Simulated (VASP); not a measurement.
Four VASP jobs (plane waves, PAW):

A. Pm (relaxed from the fcc structure, space group Fm-3m), 1 atom, PBEsol+SOC, static run, 400 eV, 11×11×11 Γ-centred mesh
B. WP (relaxed from the zinc blende structure, space group F-43m), 2 atoms, r2SCAN, static run, 400 eV, 13×13×13 Γ-centred mesh
C. BaSnO3 (cubic perovskite), 5 atoms, PBE, static run, 520 eV, 5×5×5 Γ-centred mesh
D. NaLiZnS₂ (space group P3m1), 5 atoms, r2SCAN, optics run with many empty bands, 520 eV, 8×8×4 Γ-centred mesh

Costs are core time on shared hosts, one run each; read them as rough ratios.

Problem. Order them by core time, cheapest first.

Solution. C (10 core-seconds), A (50 core-seconds), B (3 core-minutes), D (10 core-minutes)

In A, the 4f electrons of Pm are frozen in the core of its potential, so the 4f levels and their magnetism are missing.
